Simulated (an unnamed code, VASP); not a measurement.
# Two plane-wave programs on MoSeS

```
S Mo Se
1.0
     3.17561    0.00000    0.00000
    -1.58780    2.75016    0.00000
     0.00000    0.00000   24.52000
S Mo Se
1 1 1
Direct
  0.00000 0.00000 0.55196
  0.33333 0.66667 0.61413
  0.00000 0.00000 0.68365
```

Alike in both runs: task single point; functional PBEsol; dispersion D3(BJ); k mesh 12 × 12 × 1; occupations gaussian, width 0.04 eV; no spin polarisation.

|  | VASP | unnamed code |
| --- | --- | --- |
| version | VASP 6.6.1 | unnamed code |
| potentials or method | VASP PAW PBE potentials, release 64 (S, Mo_sv, Se) | scalar-relativistic, plane waves, PAW |
| plane-wave cutoff (eV) | 520 | 420 |
| valence electrons in the cell | 26 | 36 |

The unnamed code gave:

```
gap on the k mesh at the Fermi level (eV) : 1.73
least direct gap on the mesh (eV)         : 1.79
rms of the force components (eV/Å)        : 0.055
```

Problem. What did VASP give for the same quantities?

Solution. gap on the k mesh at the Fermi level (eV): 1.73; least direct gap on the mesh (eV): 1.80; rms of the force components (eV/Å): 0.050.

Atom by atom the forces differ by 0.022 eV/Å (rms over components). The two sets of potentials don't hold the same shells in valence. The unnamed code warned: «xc_potential_rough_in_thin_density».

Caveats: the PAW data sets were made with another functional, which shifts forces and pressure a little (VASP). As with any semilocal functional, this PBEsol gap is likely too small.

Time and hardware:

- unnamed code: 6.7 s of wall time on 2 threads of an Intel Xeon Platinum 8488C (Sapphire Rapids), started by `dft run input.yaml --threads 2 --pin off --max-ram 5120MiB --backend cpu --events-out ev --progress --plain --runs-dir out`.

Each time is that of a single run on a host shared with other jobs, which can slow it. A run may also have computed things that aren't shown. The unnamed code was a development build.
